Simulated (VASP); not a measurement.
# GdMg (Pm-3m) in VASP: single point with PBEsol

Aim: the single point of GdMg with PBEsol.

Program: VASP 6.6.1. These are calculated values, not measurements. Logs are shortened: lines on timing, memory, paths and dates and some standing lists are left out, and cuts for length are marked.

### 1 The cell of the first run

The structure is cubic, space group Pm-3m (No. 221). Conventional cell: a = 3.854 Å, b = 3.854 Å, c = 3.854 Å, α = 90.00°, β = 90.00°, γ = 90.00°. Within 4.4 Å of Gd (site symmetry m-3m) lie 8 Mg at 3.34 Å and 6 Gd at 3.85 Å. Mg (site symmetry m-3m) has 8 Gd at 3.34 Å and 6 Mg at 3.85 Å within 4.4 Å.

### 2 Single point, PBEsol, collinear spin, ferromagnetic start

INCAR

```
SYSTEM = GdMg
PREC = Accurate
ENCUT = 520
EDIFF = 1E-7
ISMEAR = 0
SIGMA = 0.05
LREAL = .FALSE.
LASPH = .TRUE.
NELM = 150
ALGO = Normal
ISIF = 2
LWAVE = .FALSE.
LCHARG = .FALSE.
ISPIN = 2
MAGMOM = 7 0
LORBIT = 11
LMAXMIX = 6
GGA = PS
NBANDS = 21
```

KPOINTS

```
regular mesh
0
G
  10 10 10
  0 0 0
```

POSCAR

```
GdMg
1.0
    3.8541685644      0.0000000000      0.0000000000
    0.0000000000      3.8541685644      0.0000000000
    0.0000000000      0.0000000000      3.8541685644
Gd Mg
1 1
Direct
    0.0000000000      0.0000000000      0.0000000000
    0.5000000000      0.5000000000      0.5000000000
```

Potentials or basis: VASP PAW PBE potentials, release 64 (Gd, Mg).

Launch:

```
$ cat potpaw_PBE.64/Gd/POTCAR potpaw_PBE.64/Mg/POTCAR > POTCAR
$ mpirun -np 1 vasp_std > vasp.out
```

OUTCAR:

```text
SYSTEM = GdMg
   PREC = Accurate
   ENCUT = 520
   EDIFF = 1E-7
   ISMEAR = 0
   LREAL = .FALSE.
   LASPH = .TRUE.
   NELM = 150
   ISIF = 2
   ISPIN = 2
   LORBIT = 11
   GGA = PS

 ion  position               nearest neighbor table
   1  0.000  0.000  0.000-   2 3.34   2 3.34   2 3.34   2 3.34   2 3.34   2 3.34   2 3.34   2 3.34

   2  0.500  0.500  0.500-   1 3.34   1 3.34   1 3.34   1 3.34   1 3.34   1 3.34   1 3.34   1 3.34

  LATTYP: Found a simple cubic cell.
 ALAT       =     3.8541685644

  Lattice vectors:

 A1 = (   3.8541685644,   0.0000000000,   0.0000000000)
 A2 = (   0.0000000000,   3.8541685644,   0.0000000000)
 A3 = (   0.0000000000,   0.0000000000,   3.8541685644)

Analysis of symmetry for initial positions (statically):
=====================================================================
 Subroutine PRICEL returns:
 Original cell was already a primitive cell.

 Routine SETGRP: Setting up the symmetry group for a
 simple cubic supercell.

 Subroutine GETGRP returns: Found 48 space group operations
 (whereof 48 operations were pure point group operations)
 out of a pool of 48 trial point group operations.

The static configuration has the point symmetry O_h .

Analysis of symmetry for dynamics (positions and initial velocities):
=====================================================================
 Subroutine PRICEL returns:
 Original cell was already a primitive cell.

 Routine SETGRP: Setting up the symmetry group for a
 simple cubic supercell.

 Subroutine GETGRP returns: Found 48 space group operations
 (whereof 48 operations were pure point group operations)
 out of a pool of 48 trial point group operations.

The dynamic configuration has the point symmetry O_h .

Analysis of structural, dynamic, and magnetic symmetry:
=====================================================================
 Subroutine PRICEL returns:
 Original cell was already a primitive cell.

 Routine SETGRP: Setting up the symmetry group for a
 simple cubic supercell.

 Subroutine GETGRP returns: Found 48 space group operations
 (whereof 48 operations were pure point group operations)
 out of a pool of 48 trial point group operations.

The overall configuration has the point symmetry O_h .

 Subroutine INISYM returns: Found 48 space group operations
 (whereof 48 operations are pure point group operations),
 and found     1 'primitive' translations

----------------------------------------------------------------------------------------

                                     Primitive cell

  volume of cell :      57.2522

  direct lattice vectors                    reciprocal lattice vectors
     3.854168564  0.000000000  0.000000000     0.259459332  0.000000000  0.000000000
     0.000000000  3.854168564  0.000000000     0.000000000  0.259459332  0.000000000
     0.000000000  0.000000000  3.854168564     0.000000000  0.000000000  0.259459332

  length of vectors
     3.854168564  3.854168564  3.854168564     0.259459332  0.259459332  0.259459332

  position of ions in fractional coordinates (direct lattice)
     0.000000000  0.000000000  0.000000000
     0.500000000  0.500000000  0.500000000

  ion indices of the primitive-cell ions
   primitive index   ion index
                 1           1
                 2           2

----------------------------------------------------------------------------------------

 KPOINTS: regular mesh

Automatic generation of k-mesh.
 Grid dimensions read from file:
 generate k-points for:   10   10   10

 Generating k-lattice:

  Cartesian coordinates                     Fractional coordinates (reciprocal lattice)
     0.025945933  0.000000000  0.000000000     0.100000000  0.000000000  0.000000000
     0.000000000  0.025945933  0.000000000     0.000000000  0.100000000  0.000000000
     0.000000000  0.000000000  0.025945933     0.000000000  0.000000000  0.100000000

  Length of vectors
     0.025945933  0.025945933  0.025945933

  Shift w.r.t. Gamma in fractional coordinates (k-lattice)
     0.000000000  0.000000000  0.000000000

 Subroutine IBZKPT returns following result:
 ===========================================

 Found     56 irreducible k-points:

 Following reciprocal coordinates:
            Coordinates               Weight
  0.000000  0.000000  0.000000      1.000000
  0.100000  0.000000  0.000000      6.000000
  0.200000  0.000000  0.000000      6.000000
  0.300000  0.000000  0.000000      6.000000
  0.400000  0.000000  0.000000      6.000000
  0.500000  0.000000  0.000000      3.000000
[... 16 lines left out ...]
  0.200000  0.100000  0.100000     24.000000
  0.300000  0.100000  0.100000     24.000000
 [... further k-points ...]
   k-points           NKPTS =     56   k-points in BZ     NKDIM =     56   number of bands    NBANDS=     21
   number of dos      NEDOS =    301   number of ions     NIONS =      2
   total plane-waves  NPLWV =  27000
   dimension x,y,z NGX =    30 NGY =   30 NGZ =   30
   dimension x,y,z NGXF=    60 NGYF=   60 NGZF=   60
   ions per type =               1   1
   NGX,Y,Z   is equivalent  to a cutoff of  12.94, 12.94, 12.94 a.u.
   NGXF,Y,Z  is equivalent  to a cutoff of  25.88, 25.88, 25.88 a.u.
 SYSTEM =  GdMg
   PREC   = accura    normal or accurate (medium, high low for compatibility)
   ISTART =      0    job   : 0-new  1-cont  2-samecut
   ICHARG =      2    charge: 1-file 2-atom 10-const
   ISPIN  =      2    spin polarized calculation?
   LNONCOLLINEAR =      F non collinear calculations
   LSORBIT =      F    spin-orbit coupling
   LASPH  =      T    aspherical Exc in radial PAW
   ENCUT  =  520.0 eV  38.22 Ry    6.18 a.u.   7.17  7.17  7.17*2*pi/ulx,y,z
   NELM   =    150;   NELMIN=  2; NELMDL= -5     # of ELM steps
   EDIFF  = 0.1E-06   stopping-criterion for ELM
   LREAL  =      F    real-space projection
   EDIFFG = 0.1E-05   stopping-criterion for IOM
   NSW    =      0    number of steps for IOM
   IBRION =     -1    ionic relax: 0-MD 1-quasi-New 2-CG
   NFREE  =      0    steps in history (QN), initial steepest desc. (CG)
   ISIF   =      2    stress and relaxation
   ISYM   =      2    0-nonsym 1-usesym 2-fastsym
   POTIM  = 0.5000    time-step for ionic-motion
   TEBEG  =    0.0;   TEEND  =   0.0 temperature during run
   PSTRESS=    0.0 pullay stress
   NELECT =      20.0000    total number of electrons
   NUPDOWN=      -1.0000    fix difference up-down
   EMIN   =  10.00;   EMAX   =-10.00  energy-range for DOS
   EFERMI =   0.00;   METHOD = LEGACY
   ISMEAR =     0;   SIGMA  =   0.05  broadening in eV -4-tet -1-fermi 0-gaus
   EFERMI_NEDOS =   21; number of points for ismear=-14 and -15
   IALGO  =     38    algorithm
   IMIX   =      4    mixing-type and parameters
     AMIX     =   0.40;   BMIX     =  1.00
     AMIX_MAG =   1.60;   BMIX_MAG =  1.00
  volume/ion in A,a.u.               =      28.63       193.18
  Fermi-wavevector in a.u.,A,eV,Ry     =   1.152977  2.178811 18.086998  1.329357
  Thomas-Fermi vector in A             =   2.289625
   LORBIT       =     11    0 simple, 1 ext, 2 COOP (PROOUT), +10 PAW based schemes
   GGA     = PS    functional components
   LHFCALC =     F    Hartree Fock is set to
   AEXX    =    0.0000 exact exchange contribution
   IVDW    =     0    specifies the selected vdW correction
   LEPSILON=     F    determine dielectric tensor
   LRPA    =     F    only Hartree local field effects (RPA)
 spin polarized calculation
 Gauss-broadening in eV      SIGMA  =   0.05
  energy-cutoff  :      520.00
  volume of cell :       57.25
 maximum number of plane-waves:      1568
 NGX is ok and might be reduce to    30
   NGX = 15   NGY = 15   NGZ = 15

 number of electron      20.0000004 magnetization       7.6325391

 Free energy of the ion-electron system (eV)
  ---------------------------------------------------
  ext. energy  EPLUGINS =         0.00000000
  ---------------------------------------------------
  free energy    TOTEN  =       -13.92012505 eV

  energy without entropy =      -13.91684664  energy(sigma->0) =      -13.91848585

 E-fermi :   2.5159     XC(G=0):  -9.3813

 val. band max:        2.5081960465   @ k =   0.5000   0.4000   0.1000
 cond. band min:       2.5172202694   @ k =   0.4000   0.4000   0.1000
 fundamental gap:      0.0090242229
 Fermi energy:         2.5158620174

 spin component 1

 k-point     1 :       0.0000    0.0000    0.0000
  band No.  band energies     occupation
      1     -42.8502      1.00000
      2     -20.1446      1.00000
      3     -20.1446      1.00000
      4     -20.1446      1.00000
      5      -3.2461      1.00000
      6      -2.3334      1.00000
[... 13 lines left out ...]
     20       7.0708      0.00000
     21      10.9508      0.00000

 k-point     2 :       0.1000    0.0000    0.0000
  band No.  band energies     occupation
      1     -42.8493      1.00000
      2     -20.1648      1.00000
      3     -20.1429      1.00000
      4     -20.1429      1.00000
      5      -3.1164      1.00000
      6      -2.3384      1.00000
[... 13 lines left out ...]
     20       7.5555      0.00000
     21      11.0636      0.00000

 k-point     3 :       0.2000    0.0000    0.0000
  band No.  band energies     occupation
      1     -42.8472      1.00000
      2     -20.2171      1.00000
      3     -20.1384      1.00000
      4     -20.1384      1.00000
      5      -2.7405      1.00000
      6      -2.3501      1.00000
[... 13 lines left out ...]
     20       8.3860      0.00000
     21      10.0024      0.00000
[... 457 lines left out ...]
 k-point    23 :       0.2000    0.1000    0.1000
  band No.  band energies     occupation
      1     -42.8455      1.00000
      2     -20.2132      1.00000
      3     -20.1573      1.00000
      4     -20.1556      1.00000
      5      -2.4951      1.00000
      6      -2.3468      1.00000
[... 13 lines left out ...]
     20       8.3408      0.00000
     21      10.5138      0.00000

 k-point    24 :       0.3000    0.1000    0.1000
  band No.  band energies     occupation
      1     -42.8428      1.00000
      2     -20.2764      1.00000
      3     -20.1515      1.00000
      4     -20.1499      1.00000
      5      -2.3642      1.00000
      6      -2.3345      1.00000
[... 13 lines left out ...]
     20       9.0753      0.00000
     21       9.7815      0.00000

 [... further k-points ...]

 spin component 2

 k-point     1 :       0.0000    0.0000    0.0000
  band No.  band energies     occupation
      1     -39.6497      1.00000
      2     -17.7883      1.00000
      3     -17.7883      1.00000
      4     -17.7883      1.00000
      5      -2.7736      1.00000
      6       2.7584      0.00000
[... 13 lines left out ...]
     20       7.5656      0.00000
     21      11.6889      0.00000

 k-point     2 :       0.1000    0.0000    0.0000
  band No.  band energies     occupation
      1     -39.6486      1.00000
      2     -17.8137      1.00000
      3     -17.7860      1.00000
      4     -17.7860      1.00000
      5      -2.6407      1.00000
      6       2.7419      0.00000
[... 13 lines left out ...]
     20       8.1864      0.00000
     21      11.6499      0.00000

 k-point     3 :       0.2000    0.0000    0.0000
  band No.  band energies     occupation
      1     -39.6458      1.00000
      2     -17.8795      1.00000
      3     -17.7801      1.00000
      4     -17.7801      1.00000
      5      -2.2557      1.00000
      6       2.5217      0.43479
[... 13 lines left out ...]
     20       9.0477      0.00000
     21      10.5552      0.00000
[... 457 lines left out ...]
 k-point    23 :       0.2000    0.1000    0.1000
  band No.  band energies     occupation
      1     -39.6437      1.00000
      2     -17.8742      1.00000
      3     -17.8039      1.00000
      4     -17.8013      1.00000
      5      -2.0072      1.00000
      6       2.6029      0.00692
[... 13 lines left out ...]
     20       9.0745      0.00000
     21      11.0490      0.00000

 k-point    24 :       0.3000    0.1000    0.1000
  band No.  band energies     occupation
      1     -39.6402      1.00000
      2     -17.9531      1.00000
      3     -17.7962      1.00000
      4     -17.7938      1.00000
      5      -1.4255      1.00000
      6       1.9966      1.00000
[... 13 lines left out ...]
     20       9.8392      0.00000
     21      10.2629      0.00000

 [... further k-points ...]
[... 5 lines left out ...]
  --------------------------------------------------------------------------------------
  -------------------------------------------------------------------------------------
  Total       -0.7274321     -0.7274321     -0.7274321     -0.0000000     -0.0000000      0.0000000
  in kB      -20.3568670    -20.3568670    -20.3568670     -0.0000000     -0.0000000      0.0000000
  external PRESSURE =     -20.3568670 kB  Pullay stress =       0.0000000 kB

 VOLUME and BASIS-vectors are now :
 -----------------------------------------------------------------------------
  energy-cutoff  :      520.00
  volume of cell :       57.25
      direct lattice vectors                 reciprocal lattice vectors
     3.854168564  0.000000000  0.000000000     0.259459332  0.000000000  0.000000000
     0.000000000  3.854168564  0.000000000     0.000000000  0.259459332  0.000000000
     0.000000000  0.000000000  3.854168564     0.000000000  0.000000000  0.259459332

 POSITION                                       TOTAL-FORCE (eV/Angst)
 -----------------------------------------------------------------------------------
      0.00000      0.00000      0.00000         0.000000      0.000000      0.000000
      1.92708      1.92708      1.92708         0.000000      0.000000      0.000000
 -----------------------------------------------------------------------------------
    total drift:                                0.000000     -0.000000     -0.000000

  FREE ENERGIE OF THE ION-ELECTRON SYSTEM (eV)
  ---------------------------------------------------
  free  energy   TOTEN  =       -13.9201250500 eV

  energy  without entropy=      -13.9168466449  energy(sigma->0) =      -13.91848585

 total charge

# of ion       s       p       d       f       tot
--------------------------------------------------
    1        2.050   5.563   0.535   7.008  15.156
    2        0.231   0.129   0.009   0.000   0.369
--------------------------------------------------
tot          2.281   5.692   0.544   7.008  15.525

 magnetization (x)

# of ion       s       p       d       f       tot
--------------------------------------------------
    1        0.003  -0.057   0.209   6.793   6.948
    2       -0.011   0.012   0.003   0.000   0.004
--------------------------------------------------
tot         -0.008  -0.045   0.212   6.793   6.952
```

Wall time 4.8 min (1 thread of Intel Xeon Platinum 8488C (Sapphire Rapids), shared host); peak memory 0.27 GiB.

What came out:

| Quantity | Value |
| --- | --- |
| Free energy | -13.9201 eV |
| Pressure | -2.0 GPa |
| Net moment | 7.63 μB per cell |
| Site moments | Gd +6.95; Mg +0.00 μB |
| Valence electrons inside the program's atomic spheres | Gd 15.16; Mg 0.37 |

Caveat: the PAW data sets were made with another functional, which shifts forces and pressure a little; spin-orbit coupling is left out, which moves the levels of the heavy elements; without U or exact exchange the f levels are misplaced, which can shift volumes. The state reached can hang on the start; a lower one may exist.
